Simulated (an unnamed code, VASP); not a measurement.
## PtSe2 in two plane-wave programs

One calculation is typed for both programs; each brings its own data sets. How far apart do they land? The cell is generated by rule, not measured, and may not be a known phase. The cell is taken from a series of runs on this material, whose earlier steps may have relaxed, scaled, displaced or heated it; both programs get it as it stands.

Main program and level: unnamed code; plane waves, with VASP 6.6.1 beside it; LDA.

The structure was built from a prototype and need not be the compound's stable phase.

## Step 1: Starting point

It takes space group Pnnm (No. 58, orthorhombic). Conventional cell: a = 5.354 Å, b = 5.830 Å, c = 3.855 Å, α = 90.00°, β = 90.00°, γ = 90.00°. Pt has 6 Se at 2.51 to 2.52 Å nearest. Se has 3 Pt at 2.51 to 2.52 Å nearest. Farther neighbours and most contacts between anions are not listed.

## Step 2: unnamed code: zone-centre phonons, LDA

The unnamed code runs on its default PAW (the set named soft_2) files.

Second derivatives magnify differences that forces hide, and they need a tight electronic threshold.

Input file input.yaml:

```yaml
crystal:
  lattice:
    - [5.3541613358, 0.0, 0.0]
    - [0.0, 5.8303194241, 0.0]
    - [0.0, 0.0, 3.8551638804]
  atoms:
    - { symbol: Pt, position: [0.5, 0.5, 0.5] }
    - { symbol: Pt, position: [0.0, 0.0, 0.0] }
    - { symbol: Se, position: [0.7321513534, 0.8769307772, 0.5] }
    - { symbol: Se, position: [0.2678486466, 0.1230692228, 0.5] }
    - { symbol: Se, position: [0.2321513534, 0.6230692228, 0.0] }
    - { symbol: Se, position: [0.7678486466, 0.3769307772, 0.0] }
kpoints:
  mp_grid: { grid: [8, 6, 10] }
hamiltonian:
  xc: lda
scf:
  occupations: { method: methfessel_paxton, width: 0.2 }
output:
  eigenvalues: true
phonons:
  method: dfpt
```

The run is started by

```console
$ dft run input.yaml --threads 8 --pin off --max-ram 14336MiB --backend cpu --events-out ev --progress --plain --runs-dir out
```

Numbers of over 12 decimals in the logs are rounded to 6 here.

Log:

```text
zone centre: on kpoints.mp_grid the ground state, and the responses unless they are solved on pairs of k-points, stand on 156 of the mesh's 480 k-points, reduced under 2 symmetry operations, with k and −k counted as one. Each operation leaves every solved displacement unchanged or reverses it
Engine: dft, aarch64-unknown-linux-gnu
Pseudopotentials: kind: paw
Pseudopotential: Pt, paw, valence charge 18, recommended cutoff 420 eV (normal), Pt.paw
Pseudopotential: Se, paw, valence charge 16, recommended cutoff 420 eV (normal), Se.paw
Functional definition: SPW92
  exchange = slater_x
  correlation = pw_c
Crystal: 6 atoms, lattice volume = 120.345 Å³
Basis set: ecut = 420 eV, 2367 PW (Γ), exchange–correlation on 72×80×60 points (8 copies of the dense FFT grid, shifted against one another)
Bands: 60, of which v1, the nominal top of the filled ones, is band 50 counted from 1 (49 counted from 0)
Symmetry: 8 space group operations
k-points: 156 of 480 (irreducible under 2 space group operations, time reversal used)
Non-local potential: Pt, projectors of the file, l = 0: 3, l = 1: 2, l = 2: 2, l = 3: 1
Non-local potential: Se, projectors of the file, l = 0: 2, l = 1: 2, l = 2: 3, l = 3: 1
PAW form: soft (Blöchl's): semilocal exchange-correlation on the pseudo side does not see the compensation charge
PAW frozen core: Pt, regenerated for the run's functional, and the local potential with it (the file was generated under x = pbe(κ = 0.804, μ = 0.219515), c = pbe(β = 0.066725))
PAW frozen core: Se, regenerated for the run's functional, and the local potential with it (the file was generated under x = pbe(κ = 0.804, μ = 0.219515), c = pbe(β = 0.066725))
PAW one-centre angular grid: Pt, 590 points (default); XC on 64 Gauss nodes
PAW one-centre angular grid: Se, 590 points (default); XC on 64 Gauss nodes
Initial density: superposition of atomic densities (neutral atoms: chi_scale 0, normalization atom), corrected by the library's trained network
Initial wavefunctions: pseudopotential atomic-orbital guess
Functional: x = slater, c = lda
SCF iter   1: F=—  HF=-46024.494119 eV  |F-HF|=—  |Δ(HF+E_count)|=         —  Δρ=7.55e-3  dr2=2.82e-2  ethr=1.77e-3  ⟨swp⟩=5.6  Hψ=31584  notcnv=0
preconditioner: auto → LDOS  [metal: Δε(μ)=0.008 eV  Ē_g=9.991 eV  σ=0.200 eV  W_gap=0.03  n_scr=38 (ndim 8)  ℏωp=22.5 eV  f_vac=0.037  D(μ)=3.30/eV (n_scr^D=20)  β→1.0]
SCF iter   2: F=—  HF=-46024.488203 eV  |F-HF|=—  |Δ(HF+E_count)|=   5.92e-3  S|Δr|=    0.00e0  Δρ=2.50e-3  dr2=5.86e-3  ethr=2.82e-5  ⟨swp⟩=2.0  Hψ=18275  notcnv=0  defer=3
SCF iter   3: F=—  HF=-46024.485385 eV  |F-HF|=—  |Δ(HF+E_count)|=   2.82e-3  S|Δr|=    0.00e0  Δρ=4.94e-4  dr2=4.37e-4  ethr=5.86e-6  ⟨swp⟩=2.0  Hψ=16076  notcnv=0  defer=3
SCF iter   4: F=—  HF=-46024.485203 eV  |F-HF|=—  |Δ(HF+E_count)|=   1.82e-4  S|Δr|=    0.00e0  Δρ=1.08e-4  dr2=1.02e-5  ethr=4.37e-7  ⟨swp⟩=2.0  Hψ=15443  notcnv=0  defer=3
SCF iter   5: F=—  HF=-46024.485196 eV  |F-HF|=—  |Δ(HF+E_count)|=   6.93e-6  S|Δr|=    0.00e0  Δρ=2.34e-5  dr2=7.39e-7  ethr=1.02e-8  ⟨swp⟩=2.0  Hψ=12227  notcnv=0  defer=3
SCF iter   6: F=—  HF=-46024.485197 eV  |F-HF|=—  |Δ(HF+E_count)|=   7.01e-7  S|Δr|=    0.00e0  Δρ=5.27e-6  dr2=2.68e-8  ethr=7.39e-10  ⟨swp⟩=2.0  Hψ=12117  notcnv=0  defer=3
SCF iter   7: F=—  HF=-46024.485197 eV  |F-HF|=—  |Δ(HF+E_count)|=   7.01e-9  S|Δr|=    0.00e0  Δρ=1.13e-6  dr2=1.04e-9  ethr=2.68e-11  ⟨swp⟩=2.9  Hψ=16844  notcnv=0  defer=3
SCF iter   8: F=—  HF=-46024.485197 eV  |F-HF|=—  |Δ(HF+E_count)|=  1.75e-10  S|Δr|=    0.00e0  Δρ=2.87e-7  dr2=6.55e-11  ethr=1.04e-12  ⟨swp⟩=3.0  Hψ=17570  notcnv=0  defer=3
SCF iter   9: F=-46024.485197 eV  HF=-46024.485197 eV  |F-HF|=1.46e-11  |Δ(HF+E_count)|=  2.91e-11  S|Δr|=    0.00e0  Δρ=6.55e-8  dr2=4.19e-12  ethr=1.00e-12  ⟨swp⟩=9.2  Hψ=46684  notcnv=0
SCF 1 converged in 9 iterations: F = -46024.485197 eV  dr2 = 4.19e-12
  greatest PAW one-centre occupation: 1.000 electrons in one spin orbital (limit 2), on the Se atom at site 5 (counted from 0), in its partial waves of l = 2
DFPT response loops at Γ: preconditioner auto → Kerker (q_TF=auto, 2.645 Å⁻¹) (partly filled bands, converged f_vac=0.034); β = 1.00, the filter's whole step (`scf.mixing.beta` (0.50) is not read by the response loops under this deck's `scf.mixing.preconditioner`; to damp them name `kerker` or `kerker_dos`, under which they read `scf.mixing.beta`, and type it under 1.00, their step now; both keys bind the ground state too); Broyden in place of MSR1
SCF converged after 9 iterations
Stability not checked: this state was not tested for a lower state beside it, because cold or Methfessel-Paxton smearing, or corrected tetrahedra, fill the levels in a way that the test cannot read (fill_not_monotonic; see scf.lower_state_search)
Free energy (F): -46024.485197 eV
Harris-Foulkes:  -46024.485197 eV  (|F-HF|=1.46e-11)
Internal energy: -46024.484592 eV  (E = F + TS)
E sigma→0 (E₀):  -46024.485045 eV
Entropy (-TS):   -0.000605 eV (-0.101 meV/atom)
Fermi energy:    13.187767 eV
--- Per-component energies (eV) ---
  E_band       = -1933.867523
  E_kinetic    = 1753.570422
  E_local      = -13094.073581  (includes V_loc(G=0)·N_el)
  E_nonlocal   = -1937.089721
  E_hartree    = 6044.036060
  E_xc         = -936.221450
  E_vxc        = -1000.793818  (∫ρ·V_xc dr)
  E_paw        = -25667.077115  (= ΣΔE_a)
  E_vpaw       = 256.449098  (= ΣTr[D̂ρ^β])
  E_aug_tail   = -0.002127  (compensation charges beyond the density's cutoff)
  E_ewald      = -12197.424268
  E_core_change = 9.797188  (= ΣΔE_core)
  E_smearing   = -0.000605  (= −TS)
  E_closure    = -0.000000  (closes the sum)
  Σ components = -46024.485197   (vs F -46024.485197, Δ=0.00e0)
--- Band table (eV; the first three rows and the last of 156) ---
  k-point 0: bands = [... 46 lower, 10.5323, 11.5302, 12.5335, 13.0251, 13.7369, 15.3556, 15.3774, 15.5966, ... 6 higher]
  k-point 1: bands = [... 46 lower, 10.7218, 11.4676, 12.6150, 13.0833, 13.6592, 14.8963, 15.0301, 15.3815, ... 6 higher]
  k-point 2: bands = [... 46 lower, 10.9765, 11.2022, 12.8201, 13.1492, 13.2283, 14.4107, 14.5319, 14.7481, ... 6 higher]
  k-point 155: bands = [... 46 lower, 11.3963, 11.3963, 12.5710, 12.5710, 13.9636, 13.9636, 14.0922, 14.0922, ... 6 higher]
--- Phonons (Γ-DFPT): 6 representative perturbations + reference, on 156 of 480 k-points (Σ response iterations 21) ---
  k mesh reduced under 2 symmetry operations, with k and −k counted as one. Each operation leaves every solved displacement unchanged or reverses it
  ASR residual: 7.008e-5 → 0.000e0 eV/Å²; symmetrization residual: 2.443e-5 eV/Å²
  ASR residual per site (eV/Å²): 7.01e-5 7.01e-5 1.18e-5 1.18e-5 1.18e-5 1.18e-5
  Γ frequencies (cm⁻¹): 0.00 0.00 0.00 72.26 75.96 80.17 122.46 144.55 150.23 155.02 159.94 164.14 177.20 192.86 210.89 213.08 215.31 217.90
  non-analytic LO–TO correction: not included (Born effective charges unavailable; polar crystals: no LO–TO splitting at Γ)
```

Wall time 3.6 min (8 threads of Arm Neoverse N1, shared host); peak memory 3.3 GiB.

## Step 3: VASP: zone-centre phonons, LDA

The same cell, functional (in two slightly different forms), mesh and smearing now go to VASP, with its own data sets.

Lines of VASP's logs that name or quote its potential files are left out.

Input file INCAR:

```
SYSTEM = PtSe2
PREC = Accurate
ENCUT = 500
EDIFF = 1E-08
NELM = 120
ISMEAR = 1
SIGMA = 0.2
LREAL = .FALSE.
ALGO = Normal
GGA = CA
NBANDS = 28
LASPH = .TRUE.
LORBIT = 11
LWAVE = .FALSE.
LCHARG = .FALSE.
ISIF = 2
IBRION = 8
GGA_COMPAT = .FALSE.
```

Input file POSCAR:

```
PtSe2
1.0
    5.3541613358      0.0000000000      0.0000000000
    0.0000000000      5.8303194241      0.0000000000
    0.0000000000      0.0000000000      3.8551638804
Pt Se
2 4
Direct
    0.5000000000      0.5000000000      0.5000000000
    0.0000000000      0.0000000000      0.0000000000
    0.7321513534      0.8769307772      0.5000000000
    0.2678486466      0.1230692228      0.5000000000
    0.2321513534      0.6230692228      0.0000000000
    0.7678486466      0.3769307772      0.0000000000
```

Input file KPOINTS:

```
Automatic mesh
0
Gamma
8 6 10
0 0 0
```

PAW data sets: Pt and Se (LDA family, release 64).

The run is started by

```console
$ export OMP_NUM_THREADS=3
$ mpirun -np 1 vasp_std
```

Log:

```text
[banner, memory and clock lines left out]
running    1 mpi-ranks, on    1 nodes
 distrk:  each k-point on    1 cores,    1 groups
 distr:  one band on    1 cores,    1 groups
 Offloading initialized ...    1 GPUs detected
 POSCAR found type information on POSCAR PtSe
 POSCAR found :  2 types and       6 ions
 LDA part: xc-table for (Slater(with rela. corr.)+CA(PZ))
 , standard interpolation
 POSCAR, INCAR and KPOINTS ok, starting setup
 FFT: planning ... GRIDC
 FFT: planning ... GRID_SOFT
 FFT: planning ... GRID
 WAVECAR not read
 entering main loop
       N       E                     dE             d eps       ncg     rms          rms(c)
DAV:   1     0.244033369381E+03    0.24403E+03   -0.19688E+04  6752   0.135E+03
DAV:   2    -0.187419831193E+02   -0.26278E+03   -0.25548E+03  8264   0.258E+02
DAV:   3    -0.342949007418E+02   -0.15553E+02   -0.15033E+02  7920   0.610E+01
DAV:   4    -0.345934772566E+02   -0.29858E+00   -0.29691E+00  7800   0.880E+00
DAV:   5    -0.345985020698E+02   -0.50248E-02   -0.50215E-02  7836   0.106E+00    0.191E+01
DAV:   6    -0.337463607949E+02    0.85214E+00   -0.13614E+01  7072   0.239E+01    0.139E+01
DAV:   7    -0.331784720310E+02    0.56789E+00   -0.25428E+00  6908   0.127E+01    0.652E+00
DAV:   8    -0.331429094109E+02    0.35563E-01   -0.25834E-01  7160   0.236E+00    0.140E+00
DAV:   9    -0.331254253296E+02    0.17484E-01   -0.45736E-02  7224   0.159E+00    0.371E-01
DAV:  10    -0.331252290506E+02    0.19628E-03   -0.72452E-03  7200   0.404E-01    0.580E-02
DAV:  11    -0.331252361705E+02   -0.71198E-05   -0.23610E-04  7812   0.103E-01    0.340E-02
DAV:  12    -0.331252317266E+02    0.44439E-05   -0.48246E-05  7204   0.542E-02    0.921E-03
DAV:  13    -0.331252316289E+02    0.97609E-07   -0.25812E-06  7384   0.986E-03    0.182E-03
DAV:  14    -0.331252316220E+02    0.69302E-08   -0.12279E-07  8004   0.195E-03    0.782E-04
DAV:  15    -0.331252316238E+02   -0.17632E-08   -0.79870E-09  3964   0.553E-04
   1 F= -.33125232E+02 E0= -.33124963E+02  d E =-.805117E-03
 Linear response reoptimize wavefunctions to high precision
DAV:   1    -0.331252316237E+02    0.49852E-10   -0.15258E-09  3944   0.277E-04
DAV:   2    -0.331252316237E+02   -0.19725E-10   -0.19808E-10  3596   0.738E-05
 Linear response DOF=            6
 Linear response progress:
  Degree of freedom:   1/  6
       N       E                     dE             d eps       ncg     rms          rms(c)
RMM:   1    -0.273088964393E+00   -0.27309E+00   -0.28615E-01 14947   0.278E+00
RMM:   2    -0.263883982309E+00    0.92050E-02   -0.84626E-03 13114   0.460E-01    0.164E-01
RMM:   3    -0.263767201687E+00    0.11678E-03   -0.52055E-04 13845   0.105E-01    0.979E-02
RMM:   4    -0.264014248948E+00   -0.24705E-03   -0.30129E-04 13939   0.753E-02    0.316E-02
RMM:   5    -0.264147750254E+00   -0.13350E-03   -0.13104E-05 14197   0.178E-02    0.125E-02
RMM:   6    -0.264182139173E+00   -0.34389E-04   -0.87780E-06 13716   0.119E-02    0.454E-03
RMM:   7    -0.264183525843E+00   -0.13867E-05    0.71186E-08 13993   0.362E-03    0.153E-03
RMM:   8    -0.264177447759E+00    0.60781E-05   -0.21410E-07 14173   0.162E-03    0.813E-04
RMM:   9    -0.264171054952E+00    0.63928E-05   -0.12427E-08 14293   0.468E-04    0.305E-04
RMM:  10    -0.264168182769E+00    0.28722E-05   -0.28907E-08 14218   0.345E-04    0.513E-05
RMM:  11    -0.264168156983E+00    0.25786E-07   -0.69664E-08 14699   0.726E-05    0.270E-05
RMM:  12    -0.264168184269E+00   -0.27286E-07   -0.78400E-08 14588   0.443E-05    0.831E-06
RMM:  13    -0.264168132861E+00    0.51408E-07   -0.74981E-08 15051   0.191E-05    0.190E-06
RMM:  14    -0.264168140673E+00   -0.78117E-08   -0.12066E-08 12840   0.105E-05    0.765E-07
 first order change of Fermi-energy   0.27200E-04
 force on displaced ion       1 direction 1 :  -9.804   0.999   0.000
 Linear response progress:
  Degree of freedom:   2/  6
       N       E                     dE             d eps       ncg     rms          rms(c)
RMM:   1    -0.272948355409E+00   -0.27295E+00   -0.28260E-01 14993   0.278E+00
RMM:   2    -0.264048589356E+00    0.88998E-02   -0.89028E-03 13118   0.462E-01    0.169E-01
RMM:   3    -0.263965771449E+00    0.82818E-04   -0.54188E-04 13865   0.102E-01    0.102E-01
RMM:   4    -0.264164694026E+00   -0.19892E-03   -0.18654E-04 13992   0.608E-02    0.410E-02
RMM:   5    -0.264353201454E+00   -0.18851E-03   -0.24645E-05 14138   0.227E-02    0.108E-02
RMM:   6    -0.264373615346E+00   -0.20414E-04   -0.51132E-06 13857   0.102E-02    0.426E-03
RMM:   7    -0.264373201191E+00    0.41415E-06   -0.84726E-07 14036   0.358E-03    0.159E-03
RMM:   8    -0.264367760297E+00    0.54409E-05    0.47841E-09 14189   0.114E-03    0.735E-04
RMM:   9    -0.264361582618E+00    0.61777E-05   -0.55022E-08 14292   0.489E-04    0.277E-04
RMM:  10    -0.264359425766E+00    0.21569E-05   -0.23478E-08 14295   0.216E-04    0.821E-05
RMM:  11    -0.264358664034E+00    0.76173E-06   -0.84953E-08 14546   0.113E-04    0.351E-05
RMM:  12    -0.264358710494E+00   -0.46461E-07   -0.24400E-07 14386   0.607E-05    0.905E-06
RMM:  13    -0.264358692452E+00    0.18043E-07   -0.10312E-07 15048   0.229E-05    0.339E-06
RMM:  14    -0.264358698527E+00   -0.60755E-08   -0.59113E-09 13806   0.113E-05    0.123E-06
 first order change of Fermi-energy   0.74822E-05
 force on displaced ion       1 direction 2 :   1.004  -8.948   0.000
 Linear response progress:
  Degree of freedom:   3/  6
       N       E                     dE             d eps       ncg     rms          rms(c)
RMM:   1    -0.263001935943E+00   -0.26300E+00   -0.28580E-01 14868   0.275E+00
RMM:   2    -0.253347520535E+00    0.96544E-02   -0.87596E-03 13121   0.441E-01    0.158E-01
RMM:   3    -0.253318466084E+00    0.29054E-04   -0.30461E-04 13520   0.839E-02    0.982E-02
RMM:   4    -0.253706649481E+00   -0.38818E-03   -0.36537E-04 13767   0.846E-02    0.158E-02
RMM:   5    -0.253710358003E+00   -0.37085E-05   -0.21393E-05 13569   0.229E-02    0.899E-03
RMM:   6    -0.253732488312E+00   -0.22130E-04   -0.26992E-06 14083   0.706E-03    0.398E-03
RMM:   7    -0.253737856570E+00   -0.53683E-05   -0.34717E-07 13874   0.299E-03    0.990E-04
RMM:   8    -0.253726753453E+00    0.11103E-04   -0.93954E-08 14280   0.965E-04    0.482E-04
RMM:   9    -0.253724168024E+00    0.25854E-05    0.60490E-09 13986   0.448E-04    0.173E-04
RMM:  10    -0.253722460829E+00    0.17072E-05   -0.48877E-08 14272   0.335E-04    0.779E-05
RMM:  11    -0.253722406833E+00    0.53996E-07   -0.30483E-07 13880   0.140E-04    0.130E-05
RMM:  12    -0.253722447521E+00   -0.40688E-07   -0.32053E-07 15602   0.394E-05    0.588E-06
RMM:  13    -0.253722421075E+00    0.26446E-07   -0.51293E-08 14327   0.172E-05    0.119E-06
RMM:  14    -0.253722415102E+00    0.59738E-08   -0.23589E-08 12485   0.872E-06    0.419E-07
 first order change of Fermi-energy   0.10524E-04
 force on displaced ion       1 direction 3 :   0.000   0.000 -13.603
 Linear response progress:
  Degree of freedom:   4/  6
       N       E                     dE             d eps       ncg     rms          rms(c)
RMM:   1    -0.903960285139E-01   -0.90396E-01    0.58596E-02 20786   0.128E+00
RMM:   2    -0.880053028454E-01    0.23907E-02   -0.31459E-03 13517   0.239E-01    0.164E-01
RMM:   3    -0.878375782557E-01    0.16772E-03   -0.12102E-03 13904   0.111E-01    0.112E-01
RMM:   4    -0.877079489241E-01    0.12963E-03   -0.67642E-05 13925   0.563E-02    0.599E-02
RMM:   5    -0.876939551565E-01    0.13994E-04   -0.46758E-05 13957   0.259E-02    0.310E-02
RMM:   6    -0.876909123513E-01    0.30428E-05   -0.13514E-05 14009   0.132E-02    0.533E-03
RMM:   7    -0.876902048183E-01    0.70753E-06    0.42235E-06 14158   0.443E-03    0.301E-03
RMM:   8    -0.876919686614E-01   -0.17638E-05   -0.12509E-06 14217   0.228E-03    0.521E-04
RMM:   9    -0.876913295508E-01    0.63911E-06    0.16474E-07 14553   0.447E-04    0.160E-04
RMM:  10    -0.876910843388E-01    0.24521E-06   -0.48508E-07 14728   0.129E-04    0.545E-05
RMM:  11    -0.876909751476E-01    0.10919E-06   -0.25318E-07 14968   0.366E-05    0.202E-05
RMM:  12    -0.876909601124E-01    0.15035E-07   -0.20594E-07 14907   0.174E-05    0.504E-06
RMM:  13    -0.876909695299E-01   -0.94175E-08   -0.13559E-07 14554   0.845E-06    0.168E-06
RMM:  14    -0.876909738311E-01   -0.43012E-08   -0.11249E-07 11182   0.591E-06    0.545E-07
RMM:  15    -0.876909744010E-01   -0.56985E-09   -0.10743E-07  4886   0.511E-06    0.191E-07
RMM:  16    -0.876909741723E-01    0.22870E-09   -0.10755E-07  3477   0.511E-06    0.621E-08
 first order change of Fermi-energy  -0.37815E+00
 force on displaced ion       3 direction 1 :  -7.057  -2.722   0.000
 Linear response progress:
  Degree of freedom:   5/  6
       N       E                     dE             d eps       ncg     rms          rms(c)
RMM:   1    -0.921791028106E-01   -0.92179E-01    0.58397E-02 20560   0.128E+00
RMM:   2    -0.898544975229E-01    0.23246E-02   -0.32406E-03 13651   0.235E-01    0.137E-01
RMM:   3    -0.896806420298E-01    0.17386E-03   -0.11192E-04 13978   0.773E-02    0.115E-01
RMM:   4    -0.896457335753E-01    0.34908E-04   -0.13291E-04 13918   0.458E-02    0.603E-02
RMM:   5    -0.895853961261E-01    0.60337E-04    0.66817E-06 13964   0.242E-02    0.166E-02
RMM:   6    -0.895858443421E-01   -0.44822E-06    0.11832E-05 14093   0.927E-03    0.391E-03
RMM:   7    -0.895921924793E-01   -0.63481E-05   -0.48914E-06 14213   0.280E-03    0.181E-03
RMM:   8    -0.895953681809E-01   -0.31757E-05   -0.37973E-06 14172   0.161E-03    0.407E-04
RMM:   9    -0.895948168104E-01    0.55137E-06   -0.52691E-07 14512   0.369E-04    0.134E-04
RMM:  10    -0.895944792417E-01    0.33757E-06    0.48208E-07 14696   0.103E-04    0.426E-05
RMM:  11    -0.895944182477E-01    0.60994E-07    0.12542E-07 14692   0.370E-05    0.125E-05
RMM:  12    -0.895944155449E-01    0.27029E-08    0.13189E-07 14971   0.149E-05    0.400E-06
RMM:  13    -0.895944283925E-01   -0.12848E-07    0.23727E-07 13833   0.848E-06    0.135E-06
RMM:  14    -0.895944316309E-01   -0.32384E-08    0.27424E-07  9609   0.630E-06    0.479E-07
RMM:  15    -0.895944316679E-01   -0.36991E-10    0.27814E-07  5989   0.595E-06    0.114E-07
RMM:  16    -0.895944314644E-01    0.20346E-09    0.27931E-07  3035   0.577E-06    0.301E-08
 first order change of Fermi-energy   0.16400E+00
 force on displaced ion       3 direction 2 :  -2.741  -7.796   0.000
 Linear response progress:
  Degree of freedom:   6/  6
       N       E                     dE             d eps       ncg     rms          rms(c)
RMM:   1    -0.807960491979E-01   -0.80796E-01    0.61511E-02 31953   0.128E+00
RMM:   2    -0.789645671606E-01    0.18315E-02   -0.30415E-03 21049   0.220E-01    0.111E-01
RMM:   3    -0.788203309568E-01    0.14424E-03   -0.10960E-04 22041   0.389E-02    0.652E-02
RMM:   4    -0.786896435218E-01    0.13069E-03   -0.31810E-05 22147   0.254E-02    0.716E-03
RMM:   5    -0.786928035323E-01   -0.31600E-05   -0.89875E-07 22405   0.509E-03    0.181E-03
RMM:   6    -0.786959067195E-01   -0.31032E-05   -0.43812E-07 22421   0.179E-03    0.899E-04
RMM:   7    -0.786968559134E-01   -0.94919E-06   -0.10012E-07 22056   0.737E-04    0.368E-04
RMM:   8    -0.786968982497E-01   -0.42336E-07   -0.14984E-08 22457   0.276E-04    0.146E-04
RMM:   9    -0.786967939568E-01    0.10429E-06   -0.63591E-08 22457   0.120E-04    0.497E-05
RMM:  10    -0.786966985053E-01    0.95452E-07   -0.39177E-08 23025   0.347E-05    0.195E-05
RMM:  11    -0.786966573911E-01    0.41114E-07   -0.85143E-08 23040   0.176E-05    0.528E-06
RMM:  12    -0.786966598197E-01   -0.24286E-08   -0.77442E-08 22167   0.876E-06    0.162E-06
 first order change of Fermi-energy   0.79004E-04
 force on displaced ion       3 direction 3 :   0.010  -0.016  -8.327
 Linear response finished
```

(Continued in part 2 of 2.)

[Lines on the potential files, build, host, timing and source positions are cut from VASP's logs without a mark.]

[Logs are printed without paths, hosts, clocks, repeated set-up lines and the standing remarks that a program may print on its own settings, such as how far it seeks lower states.]

[Hosts, paths, dates, database ids (printed as entryN), source tags and the programs' standing remarks are cut or masked in the printed files.]

[VASP runs that did not converge can be left out without a line of their own.]
